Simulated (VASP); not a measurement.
Set up this calculation in VASP 6.6.1, as the native input.

- Task: single point
- Functional: revPBE
- Potentials or basis: VASP PAW PBE potentials, release 64 (Si)
- Cutoff: 520 eV
- k mesh: 9 × 9 × 14
- Occupations: fermi-dirac, width 0.1 eV
- Spin: no spin polarisation
- Dipole correction: no
- Further INCAR settings: ALGO = Normal; EDIFF = 1e-06; NBANDS = 13

The structure of Si lies in POSCAR:

```
Si
1.0
    4.5482434146      0.0000000000      0.0000000000
   -2.2741217073      3.9388943396      0.0000000000
    0.0000000000      0.0000000000      2.6040602031
Si
3
Direct
    1.0000000000      0.0000000000      0.0000000000
    0.3333333333      0.6666666667      0.5000000000
    0.6666666667      0.3333333333      0.5000000000
```

This cell differs from its parent crystal: volume scaled by 1.04.

One way to write it, as run:

INCAR

```
ALGO = Normal
EDIFF = 1E-6
ENCUT = 520
GGA = RE
ISIF = 2
ISMEAR = -1
LASPH = T
LCHARG = F
LREAL = F
LWAVE = F
NBANDS = 13
NELM = 80
PREC = Accurate
SIGMA = 0.1
```

KPOINTS

```
k-points
0
Gamma
  9 9 14
```

Potentials or basis: VASP PAW PBE potentials, release 64 (Si).

Command:

```bash
$ cat potpaw_PBE.64/Si/POTCAR > POTCAR
$ mpirun -np 1 vasp_std > vasp.out
```

It gave:

```
Pressure               : -3.7 GPa
Band gap on the k mesh : zero (band 6 reaches 11.75 eV, above the bottom of band 7 at 5.12 eV)
```

Caveat: the PAW data sets were made with another functional, which shifts forces and pressure a little.

It took 30 s on 1 thread of Intel Xeon 6975P-C, with other jobs on the host, peak memory 0.18 GiB.
